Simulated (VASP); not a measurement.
# AlGaP2 (an interface model) in VASP: a series of runs

Runs on AlGaP2 (an interface model). Level: PBE. Tasks: relaxation of cell and atoms, electrostatic potential.

All numbers are computed with VASP 6.6.1; they aren't measurements. Logs are shortened: lines on timing, memory, paths and dates and some standing lists are left out, and cuts for length are marked.

### Step 1. The crystal as given

The cell holds a interface, 32 atoms: a = 3.870 Å, b = 5.473 Å, c = 30.827 Å, α = 90.00°, β = 90.00°, γ = 90.00°.

### Step 2. Relaxation of cell and atoms, PBE

File INCAR:

```
PREC = Accurate ; ENCUT = 600
EDIFF = 1E-6 ; ISMEAR = 0
SIGMA = 0.05 ; LREAL = F
LASPH = T ; NELM = 80
ALGO = Normal ; ISIF = 3
LWAVE = F ; LCHARG = F
GGA = PE ; IBRION = 2
NSW = 60 ; EDIFFG = -0.02
LATTICE_CONSTRAINTS = .FALSE. .FALSE. .TRUE. ; KPAR = 8
```

File KPOINTS:

```
Automatic mesh
0
Gamma
  6 4 1
```

File POSCAR:

```
AlGaP2
1.0
    3.8699723759      0.0000000000      0.0000000000
    0.0000000000      5.4729674200      0.0000000000
    0.0000000000      0.0000000000     30.8272854774
Al P Ga
8 16 8
Direct
    0.0000000000      0.0000000000      0.0000000000
    0.5000000000      0.5000000000      0.0627686207
    0.0000000000      0.0000000000      0.1255372413
    0.5000000000      0.5000000000      0.1883058620
    0.0000000000      0.0000000000      0.2510744826
    0.5000000000      0.5000000000      0.3138431033
    0.0000000000      0.0000000000      0.3766117239
    0.5000000000      0.5000000000      0.4393803446
    0.0000000000      0.2500000000      0.0627686207
    0.5000000000      0.7500000000      0.0000000000
    0.0000000000      0.2500000000      0.1883058620
    0.5000000000      0.7500000000      0.1255372413
    0.0000000000      0.2500000000      0.3138431033
    0.5000000000      0.7500000000      0.2510744826
    0.0000000000      0.2500000000      0.4393803446
    0.5000000000      0.7500000000      0.3766117239
    0.0000000000      0.2500000000      0.5643803446
    0.5000000000      0.7500000000      0.5021489652
    0.0000000000      0.2500000000      0.6888431033
    0.5000000000      0.7500000000      0.6266117239
    0.0000000000      0.2500000000      0.8133058620
    0.5000000000      0.7500000000      0.7510744826
    0.0000000000      0.2500000000      0.9377686207
    0.5000000000      0.7500000000      0.8755372413
    0.0000000000      0.0000000000      0.5021489652
    0.5000000000      0.5000000000      0.5643803446
    0.0000000000      0.0000000000      0.6266117239
    0.5000000000      0.5000000000      0.6888431033
    0.0000000000      0.0000000000      0.7510744826
    0.5000000000      0.5000000000      0.8133058620
    0.0000000000      0.0000000000      0.8755372413
    0.5000000000      0.5000000000      0.9377686207
```

Potentials or basis: VASP PAW PBE potentials, release 64 (Al, P, Ga_d).

Launch:

```sh
cat potpaw_PBE.64/Al/POTCAR potpaw_PBE.64/P/POTCAR potpaw_PBE.64/Ga_d/POTCAR > POTCAR
mpirun -np 8 vasp_std > vasp.out
```

OUTCAR:

```text
PREC = Accurate
   ENCUT = 600
   EDIFF = 1E-6
   ISMEAR = 0
   LREAL = F
   LASPH = T
   NELM = 80
   ISIF = 3
   GGA = PE
   IBRION = 2
   NSW = 60
   EDIFFG = -0.02

 ion  position               nearest neighbor table
   1  0.000  0.000  0.000-  23 2.36  10 2.37  10 2.37   9 2.37
   2  0.500  0.500  0.063-  12 2.37   9 2.37   9 2.37  10 2.37
   3  0.000  0.000  0.126-   9 2.37  12 2.37  12 2.37  11 2.37
   4  0.500  0.500  0.188-  14 2.37  11 2.37  11 2.37  12 2.37
   5  0.000  0.000  0.251-  11 2.37  14 2.37  14 2.37  13 2.37
   6  0.500  0.500  0.314-  16 2.37  13 2.37  13 2.37  14 2.37
[... 24 lines left out ...]
  31  0.000  0.000  0.876-  21 2.36  23 2.36  24 2.37  24 2.37
  32  0.500  0.500  0.938-  10 2.36  24 2.36  23 2.37  23 2.37

  LATTYP: Found a simple orthorhombic cell.
 ALAT       =     3.8699723759
 B/A-ratio  =     1.4142135624
 C/A-ratio  =     7.9657637014

  Lattice vectors:

 A1 = (   3.8699723759,   0.0000000000,   0.0000000000)
 A2 = (   0.0000000000,   5.4729674200,   0.0000000000)
 A3 = (   0.0000000000,   0.0000000000,  30.8272854774)

Analysis of symmetry for initial positions (statically):
=====================================================================
 Subroutine PRICEL returns:
 Original cell was already a primitive cell.

 Routine SETGRP: Setting up the symmetry group for a
 simple orthorhombic supercell.

 Subroutine GETGRP returns: Found  2 space group operations
 (whereof  2 operations were pure point group operations)
 out of a pool of  8 trial point group operations.

The static configuration has the point symmetry C_1h.

Analysis of symmetry for dynamics (positions and initial velocities):
=====================================================================
 Subroutine PRICEL returns:
 Original cell was already a primitive cell.

 Routine SETGRP: Setting up the symmetry group for a
 simple orthorhombic supercell.

 Subroutine GETGRP returns: Found  2 space group operations
 (whereof  2 operations were pure point group operations)
 out of a pool of  8 trial point group operations.

The dynamic configuration has the point symmetry C_1h.

 Subroutine INISYM returns: Found  2 space group operations
 (whereof  2 operations are pure point group operations),
[... 162 lines left out ...]
     AMIX     =   0.40;   BMIX     =  1.00
     AMIX_MAG =   1.60;   BMIX_MAG =  1.00
  volume/ion in A,a.u.               =      20.40       137.69
  Fermi-wavevector in a.u.,A,eV,Ry     =   1.118083  2.112870 17.008765  1.250109
  Thomas-Fermi vector in A             =   2.254711
   LORBIT       =      0    0 simple, 1 ext, 2 COOP (PROOUT), +10 PAW based schemes
   GGA     = PE    functional components
   LHFCALC =     F    Hartree Fock is set to
   AEXX    =    0.0000 exact exchange contribution
   IVDW    =     0    specifies the selected vdW correction
   LEPSILON=     F    determine dielectric tensor
   LRPA    =     F    only Hartree local field effects (RPA)
 conjugate gradient relaxation of ions
 non-spin polarized calculation
 Gauss-broadening in eV      SIGMA  =   0.05
  energy-cutoff  :      600.00
  volume of cell :      652.93
 maximum number of plane-waves:     21920
 NGX is ok and might be reduce to    32
   NGX = 15   NGY = 21   NGZ =123

--------------------------------------- Ionic step        1  -------------------------------------------

 number of electron     208.0000037 magnetization

 Free energy of the ion-electron system (eV)
  ---------------------------------------------------
  ext. energy  EPLUGINS =         0.00000000
  ---------------------------------------------------
  free energy    TOTEN  =      -155.89120327 eV

  energy without entropy =     -155.89120327  energy(sigma->0) =     -155.89120327

------------------------ aborting loop because EDIFF is reached ----------------------------------------

  FORCE on cell =-STRESS in cart. coord.  units (eV):
  Direction    XX          YY          ZZ          XY          YZ          ZX
  --------------------------------------------------------------------------------------
  -------------------------------------------------------------------------------------
  Total        6.3923043      6.9379586      9.3170810      0.0000000      0.0006596      0.0000000
  in kB       15.6856317     17.0245748     22.8625380      0.0000000      0.0016185      0.0000000
  external PRESSURE =      18.5242482 kB  Pullay stress =       0.0000000 kB
[... 179 lines left out ...]
  FREE ENERGIE OF THE ION-ELECTRON SYSTEM (eV)
  ---------------------------------------------------
  free  energy   TOTEN  =      -155.9475505253 eV

  energy  without entropy=     -155.9475505253  energy(sigma->0) =     -155.94755053

[... ionic steps 4 to 13 ...]

--------------------------------------- Ionic step       14  -------------------------------------------

 number of electron     208.0000031 magnetization

------------------------ aborting loop because EDIFF is reached ----------------------------------------
[... 127 lines left out ...]
--------------------------------------- Ionic step       16  -------------------------------------------

 number of electron     208.0000029 magnetization

 Free energy of the ion-electron system (eV)
  ---------------------------------------------------
  ext. energy  EPLUGINS =         0.00000000
  ---------------------------------------------------
  free energy    TOTEN  =      -155.95805316 eV

  energy without entropy =     -155.95805316  energy(sigma->0) =     -155.95805316

 E-fermi :   4.8895     XC(G=0):  -9.4401

 val. band max:        4.6457111523   @ k =   0.0000   0.0000   0.0000
 cond. band min:       5.9429929583   @ k =   0.0000   0.0000   0.0000
 fundamental gap:      1.2972818060
 Fermi energy:         4.8895387672

 k-point     1 :       0.0000    0.0000    0.0000
  band No.  band energies     occupation
      1      -9.9581      2.00000
      2      -9.9489      2.00000
      3      -9.9378      2.00000
      4      -9.9235      2.00000
      5      -9.9066      2.00000
      6      -9.8903      2.00000
[... 1417 lines left out ...]
    115       8.4056      0.00000
    116       8.4062      0.00000
 [bands above 116 left out]

------------------------ aborting loop because EDIFF is reached ----------------------------------------

  FORCE on cell =-STRESS in cart. coord.  units (eV):
  Direction    XX          YY          ZZ          XY          YZ          ZX
  --------------------------------------------------------------------------------------
  -------------------------------------------------------------------------------------
  Total        5.1043329      3.5513753      0.0147815      0.0000000     -0.0019241      0.0000000
  in kB       12.3565416      8.5971503      0.0357831      0.0000000     -0.0046579      0.0000000
  external PRESSURE =       6.9964917 kB  Pullay stress =       0.0000000 kB
[... 47 lines left out ...]
  FREE ENERGIE OF THE ION-ELECTRON SYSTEM (eV)
  ---------------------------------------------------
  free  energy   TOTEN  =      -155.9580531632 eV

  energy  without entropy=     -155.9580531632  energy(sigma->0) =     -155.95805316

 reached required accuracy - stopping structural energy minimisation
```

OSZICAR:

```text
N       E                     dE             d eps       ncg     rms          rms(c)
DAV:   1     0.230822554779E+04    0.23082E+04   -0.87605E+04  3144   0.218E+03
DAV:   2     0.392880557471E+03   -0.19153E+04   -0.18491E+04  3128   0.635E+02
DAV:   3    -0.108477675899E+03   -0.50136E+03   -0.46852E+03  3912   0.217E+02
[... 136 lines left out ...]
DAV:   2    -0.155958063158E+03   -0.64012E-04   -0.10084E-03  4428   0.138E-01    0.244E-02
DAV:   3    -0.155958057708E+03    0.54499E-05   -0.75632E-05  3756   0.456E-02    0.159E-02
DAV:   4    -0.155958055159E+03    0.25490E-05   -0.14089E-05  3848   0.311E-02    0.903E-03
DAV:   5    -0.155958053371E+03    0.17881E-05   -0.38582E-06  2656   0.329E-02    0.264E-03
DAV:   6    -0.155958053163E+03    0.20770E-06   -0.22229E-06  2048   0.172E-02
  16 F= -.15595805E+03 E0= -.15595805E+03  d E =-.258405E-03
```

CONTCAR:

```text
AlGaP2
   1.00000000000000
     3.8699723759000002    0.0000000000000000    0.0000000000000000
     0.0000000000000000    5.4729674199999998    0.0000000000000000
     0.0000000000000000    0.0000000000000000   31.2479771189659132
  Al              P               Ga
     8    16     8
Direct
     0.0000000000000000    0.0004740047065909    0.0008717079125052
     0.5000000000000000    0.5009394340060943    0.0632628834806190
     0.0000000000000000    0.0009152208258131    0.1258220132203874
     0.5000000000000000    0.5010595274712779    0.1884086462004774
     0.0000000000000000    0.0011445893556538    0.2510845274213610
     0.5000000000000000    0.5010500751161121    0.3137416120139256
[... 24 lines left out ...]
     0.0000000000000000    0.0006330499861018    0.8757771151645086
     0.5000000000000000    0.5003862273035873    0.9381638941818649

  0.00000000E+00  0.00000000E+00  0.00000000E+00
  0.00000000E+00  0.00000000E+00  0.00000000E+00
  0.00000000E+00  0.00000000E+00  0.00000000E+00
  0.00000000E+00  0.00000000E+00  0.00000000E+00
  0.00000000E+00  0.00000000E+00  0.00000000E+00
  0.00000000E+00  0.00000000E+00  0.00000000E+00
[... 24 lines left out ...]
  0.00000000E+00  0.00000000E+00  0.00000000E+00
  0.00000000E+00  0.00000000E+00  0.00000000E+00
```

Run time: 29 min. Hardware: 8 MPI ranks of AMD EPYC 9R45 (Zen 5), shared host; peak memory 1.4 GiB.

Results:

```yaml
Free_energy: -155.9581 eV
Relaxed_volume: 20.68 Å³/atom
Relaxed_cell: a = 3.870 Å, b = 5.473 Å, c = 31.248 Å, α = 90.00°, β = 90.00°, γ = 90.00°
Space_group_after_relaxing_to_0.05_Å: Pmn2_1 (No. 31)
Energy_gained_by_relaxing: 2.1 meV/atom
Ionic_steps: 16
Pressure_after_relaxing: 0.7 GPa
Largest_force_after_relaxing: 0.017 eV/Å
Band_gap_on_the_k_mesh: 1.30 eV, direct
```

Forces in eV/Å, atoms in the order of the input:
```
Al   0.000  0.000 -0.008
Al   0.000 -0.008  0.005
Al   0.000 -0.003  0.008
Al   0.000 -0.006  0.007
Al   0.000 -0.009  0.002
Al   0.000 -0.006 -0.008
Al   0.000 -0.005 -0.010
Al   0.000 -0.005 -0.004
P    0.000  0.002  0.004
P    0.000  0.001 -0.011
P    0.000  0.010  0.012
P    0.000  0.004  0.016
P    0.000  0.009 -0.014
P    0.000  0.010 -0.001
P    0.000  0.004 -0.001
P    0.000  0.001 -0.010
P    0.000 -0.004 -0.008
P    0.000  0.002  0.011
P    0.000 -0.007 -0.010
P    0.000 -0.003 -0.017
P    0.000 -0.007  0.013
P    0.000 -0.007  0.000
P    0.000 -0.002  0.000
P    0.000 -0.001  0.012
Ga   0.000  0.004  0.002
Ga   0.000  0.003 -0.002
Ga   0.000  0.002 -0.006
Ga   0.000  0.004 -0.007
Ga   0.000  0.006  0.000
Ga   0.000  0.005  0.007
Ga   0.000  0.001  0.009
Ga   0.000  0.005  0.009
```

The path:
```
step  energy change (eV)  largest force (eV/Å)  pressure (GPa)  volume (Å³)
   1              0.0000                0.1592            1.85       652.93
   2             -0.0543                0.1292            0.68       662.10
   3             -0.0563                0.1123            0.87       660.60
   4             -0.0633                0.0445            0.74       661.55
   5             -0.0638                0.0363            0.68       661.91
   6             -0.0642                0.0268            0.69       661.89
   7             -0.0645                0.0370            0.69       661.88
   8             -0.0646                0.0596            0.70       661.85
   9             -0.0648                0.0555            0.70       661.86
  10             -0.0652                0.0445            0.69       661.87
  11             -0.0658                0.0317            0.69       661.91
  12             -0.0657                0.0465            0.69       661.97
  13             -0.0659                0.0347            0.69       661.93
  14             -0.0663                0.0257            0.71       661.86
  15             -0.0666                0.0218            0.72       661.75
  16             -0.0668                0.0168            0.70       661.84
```

Final structure:
```cif
data_structure
_symmetry_space_group_name_H-M 'P 1'
_symmetry_Int_Tables_number 1
_cell_length_a 3.8700
_cell_length_b 5.4730
_cell_length_c 31.2480
_cell_angle_alpha 90.000
_cell_angle_beta 90.000
_cell_angle_gamma 90.000
_cell_volume 661.84
loop_
_atom_site_label
_atom_site_type_symbol
_atom_site_fract_x
_atom_site_fract_y
_atom_site_fract_z
_atom_site_occupancy
Al1 Al 0.00000 0.00047 0.00087 1
Al2 Al 0.50000 0.50094 0.06326 1
Al3 Al 0.00000 0.00092 0.12582 1
Al4 Al 0.50000 0.50106 0.18841 1
Al5 Al 0.00000 0.00114 0.25108 1
Al6 Al 0.50000 0.50105 0.31374 1
Al7 Al 0.00000 0.00095 0.37637 1
Al8 Al 0.50000 0.50052 0.43881 1
P1 P 0.00000 0.24958 0.06331 1
P2 P 0.50000 0.74991 0.00087 1
P3 P 0.00000 0.24919 0.18841 1
P4 P 0.50000 0.74943 0.12579 1
P5 P 0.00000 0.24927 0.31377 1
P6 P 0.50000 0.74915 0.25108 1
P7 P 0.00000 0.24991 0.43880 1
P8 P 0.50000 0.74951 0.37633 1
P9 P 0.00000 0.24939 0.56390 1
P10 P 0.50000 0.74863 0.50124 1
P11 P 0.00000 0.24949 0.68874 1
P12 P 0.50000 0.74932 0.62637 1
P13 P 0.00000 0.24945 0.81337 1
P14 P 0.50000 0.74952 0.75107 1
P15 P 0.00000 0.24863 0.93840 1
P16 P 0.50000 0.74944 0.87576 1
Ga1 Ga 0.00000 0.00038 0.50145 1
Ga2 Ga 0.50000 0.50066 0.56388 1
Ga3 Ga 0.00000 0.00040 0.62634 1
Ga4 Ga 0.50000 0.50025 0.68875 1
Ga5 Ga 0.00000 0.00017 0.75105 1
Ga6 Ga 0.50000 0.50024 0.81339 1
Ga7 Ga 0.00000 0.00063 0.87578 1
Ga8 Ga 0.50000 0.50039 0.93816 1
```

Levels at points of the mesh, in eV from the valence-band top:
| k point | band 100 | band 101 | band 102 | band 103 | band 104 | band 105 | band 106 | band 107 | band 108 | band 109 |
| --- | --- | --- | --- | --- | --- | --- | --- | --- | --- | --- |
| (0.00, 0.00, 0.00) | -0.32 | -0.22 | -0.13 | -0.11 | 0.00 | 1.30 | 1.72 | 1.86 | 1.91 | 1.97 |
| (0.50, 0.00, 0.00) | -1.76 | -1.76 | -1.76 | -1.26 | -1.26 | 1.33 | 1.33 | 1.75 | 1.75 | 1.89 |
| (0.00, 0.50, 0.00) | -1.18 | -1.09 | -1.09 | -1.08 | -1.08 | 1.82 | 1.82 | 2.17 | 2.17 | 2.35 |
| (0.50, 0.50, 0.00) | -1.32 | -1.18 | -1.18 | -1.11 | -1.11 | 1.83 | 1.83 | 2.59 | 2.59 | 2.74 |

(Part 1 of 2 ends here.)
